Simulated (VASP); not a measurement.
Data:

```yaml
crystal:
  lattice:
    - [1.52924, -2.64872, 0.00000]
    - [1.52924, 2.64872, 0.00000]
    - [0.00000, 0.00000, 5.01669]
  atoms:
    - { symbol: Si, position: [0.66667, 0.33333, 0.49964] }
    - { symbol: Si, position: [0.33333, 0.66667, 0.99964] }
    - { symbol: C, position: [0.66667, 0.33333, 0.87536] }
    - { symbol: C, position: [0.33333, 0.66667, 0.37536] }
```

These are LDA (Ceperley-Alder, Perdew-Zunger), VASP's LDA PAW potentials (set 64) (plane waves; VASP) values and carry that method's errors. Run with 600 eV cut-off, 12×12×6 Γ-centred mesh, Gaussian smearing of 0.050 eV, potentials Si C.

Each row applies one change to this cell, which was relaxed at other settings and keeps the small stress of the first row; at a fixed cut-off the stress holds a Pulay part, so it need not integrate to ΔE exactly. Stress is in GPa, positive when the cell is compressed; gaps are those on the k-mesh, and 0.00 means metallic.

```csv
change,ΔE (meV/atom),σxx,σyy,σzz,"largest shear component, with its sign (GPa)",gap (eV)
none,0.0,-0.23,-0.23,0.16,0.00,2.12
isotropic strain of +0.5 % with the ions relaxed,1.5,-3.56,-3.56,-3.20,0.00,2.15
isotropic strain of -0.5 % with the ions relaxed,1.8,3.37,3.37,3.62,0.00,2.10
isotropic strain of +1.0 % with the ions relaxed,6.2,-6.70,-6.70,-6.30,0.00,2.18
isotropic strain of -1.0 % with the ions relaxed,6.9,7.17,7.17,7.36,0.00,2.07
isotropic strain of +1.5 % with the ions relaxed,13.9,-9.65,-9.65,-9.20,0.00,2.20
isotropic strain of -1.5 % with the ions relaxed,15.7,11.22,11.22,11.33,0.00,2.04
isotropic strain of +2.0 % with the ions relaxed,24.4,-12.41,-12.41,-11.92,0.00,2.23
isotropic strain of -2.0 % with the ions relaxed,28.2,15.52,15.52,15.55,0.00,2.01
isotropic strain of +2.5 % with the ions relaxed,37.7,-15.00,-15.00,-14.46,0.00,2.25
isotropic strain of -2.5 %,44.5,20.07,20.07,20.06,0.00,1.98
isotropic strain of +3.0 % with the ions relaxed,53.6,-17.41,-17.41,-16.83,0.00,2.28
isotropic strain of -3.0 %,64.9,24.93,24.93,24.81,0.00,1.95
```

Failed runs are left out, and for metals the shear rows, which the mesh's noise covers.

The compound is SiC in the wurtzite structure, the rare 2H polytype.
